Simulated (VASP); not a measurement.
Method: PBEsol GGA, VASP's PBE PAW potentials (set 64) (plane waves; VASP).

VASP ran on this input.

**POSCAR**
```
CuGaSe2
1
   -2.5756982612     2.5756982612     5.1075796466
    2.5756982612    -2.5756982612     5.1075796466
    2.5756982612     2.5756982612    -5.1075796466
Ga Cu Se
2 2 4
Direct
  0.5000000000   0.5000000000   0.0000000000
  0.2500000000   0.7500000000   0.5000000000
  0.0000000000   0.0000000000   0.0000000000
  0.7500000000   0.2500000000   0.5000000000
  0.8750000000   0.8848504007   0.5098504007
  0.1151495993   0.6250000000   0.9901495993
  0.3750000000   0.3651495993   0.4901495993
  0.6348504007   0.1250000000   0.0098504007
```

**KPOINTS**
```
Automatic mesh
0
Gamma
6 6 6
0 0 0
```

### INCAR
```
SYSTEM  =  CuGaSe2
PREC  =  Accurate; ENCUT  =  500; LREAL  =  .FALSE.
LASPH  =  .TRUE.
EDIFF  =  1E-6; NELM  =  100; ALGO  =  Normal
LMAXMIX  =  4
ISMEAR  =  0; SIGMA  =  0.05
GGA  =  PS
IBRION  =  2; NSW  =  40; ISIF  =  3
EDIFFG  =  -0.02; PSTRESS  =  450
LWAVE  =  .FALSE.; LCHARG  =  .FALSE.
```

POTCAR, in this order: Ga_d Cu Se (PBE.64 set). Program: vasp_std.

Energy and stress use the plane-wave basis of the starting cell.

### Question
Estimate the energy per atom (σ→0), volume per atom, band gap (on the k-mesh).

### Answer

```json
{
  "energy per atom (σ→0)": "-3.703 eV/atom",
  "band gap (on the k-mesh)": "1.12 eV",
  "volume_per_atom": "15.84 Å³/atom"
}
```

**OSZICAR**
```
...
   7 F= 0.59643875E+01 E0= 0.59643875E+01  d E =-.113674E-03
       N       E                     dE             d eps       ncg     rms          rms(c)
DAV:   1    -0.296251805954E+02    0.64701E-02   -0.64289E-03  3338   0.541E-01    0.795E-02
DAV:   2    -0.296251631008E+02    0.17495E-04   -0.84191E-04  3792   0.515E-01    0.408E-02
DAV:   3    -0.296251434031E+02    0.19698E-04   -0.21182E-04  3564   0.313E-01    0.292E-02
DAV:   4    -0.296251312293E+02    0.12174E-04   -0.25415E-05  3842   0.868E-02    0.919E-03
DAV:   5    -0.296251306573E+02    0.57193E-06   -0.47018E-06  2612   0.314E-02
   8 F= 0.59642869E+01 E0= 0.59642869E+01  d E =-.100639E-03
```

The compound is CuGaSe2 in the chalcopyrite structure. This run relaxes it under an external pressure of 45 GPa, where the real compound has already changed to a denser structure, so the phase is hypothetical here. F and E0 in the OSZICAR's summary lines include the pressure–volume term; the energy per atom doesn't. Symmetry was kept, so distortions that lower it aren't found.
